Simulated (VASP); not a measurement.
Data:

```yaml
crystal:
  lattice:
    - [0.00000, 2.53621, 2.53621]
    - [2.53621, 0.00000, 2.53621]
    - [2.53621, 2.53621, 0.00000]
  atoms:
    - { symbol: Hf, position: [0.00000, 0.00000, 0.00000] }
    - { symbol: O, position: [0.25000, 0.25000, 0.25000] }
    - { symbol: O, position: [0.75000, 0.75000, 0.75000] }
```

The numbers are results of PBE GGA, VASP's PBE PAW potentials (set 64) (plane waves; VASP), not measurements. Run with 600 eV cut-off, 10×10×10 Γ-centred mesh, Gaussian smearing of 0.050 eV, potentials Hf_pv O.

Unless said otherwise, spin-orbit coupling is left out, though it shifts the bands of the heavy elements here.

Each row applies one change to this cell, which was relaxed at other settings and keeps the small stress of the first row; at a fixed cut-off the stress holds a Pulay part, so it need not integrate to ΔE exactly. Stress is in GPa, positive when the cell is compressed; gaps are those on the k-mesh, and 0.00 means metallic.

```
change                                            ΔE (meV/atom)    σxx    σyy    σzz  largest shear component, with its sign (GPa)  largest force (eV/Å)  gap (eV)
------------------------------------------------  -------------  -----  -----  -----  --------------------------------------------  --------------------  --------
none                                                        0.0  -0.25  -0.25  -0.25                                          0.00                 0.000      3.80
shear strain γ_xy = +0.5 % with the ions relaxed            0.1  -0.24  -0.24  -0.24                                         -0.34                 0.002      3.80
shear strain γ_xy = -0.5 % with the ions relaxed            0.1  -0.24  -0.24  -0.24                                          0.34                 0.002      3.80
shear strain γ_xy = +1.0 % with the ions relaxed            0.2  -0.23  -0.23  -0.24                                         -0.69                 0.005      3.80
shear strain γ_xy = -1.0 % with the ions relaxed            0.2  -0.23  -0.23  -0.24                                          0.69                 0.005      3.80
shear strain γ_xy = +1.5 % with the ions relaxed            0.5  -0.21  -0.21  -0.22                                         -1.01                 0.000      3.80
shear strain γ_xy = -1.5 % with the ions relaxed            0.5  -0.21  -0.21  -0.22                                          1.02                 0.000      3.80
shear strain γ_xy = +2.0 % with the ions relaxed            0.9  -0.19  -0.19  -0.20                                         -1.35                 0.000      3.80
shear strain γ_xy = -2.0 % with the ions relaxed            0.9  -0.18  -0.18  -0.20                                          1.35                 0.000      3.80
shear strain γ_xy = +2.5 % with the ions relaxed            1.5  -0.15  -0.15  -0.17                                         -1.69                 0.001      3.80
shear strain γ_xy = -2.5 % with the ions relaxed            1.5  -0.15  -0.15  -0.17                                          1.69                 0.001      3.80
shear strain γ_xy = +3.0 % with the ions relaxed            2.1  -0.11  -0.11  -0.14                                         -2.04                 0.001      3.80
shear strain γ_xy = -3.0 % with the ions relaxed            2.1  -0.11  -0.11  -0.14                                          2.04                 0.001      3.80
```

Failed runs are left out, and for metals the shear rows, which the mesh's noise covers.

The compound is HfO2 in the fluorite structure, the high-temperature cubic form, which is unstable at 0 K; the monoclinic form is the stable one.
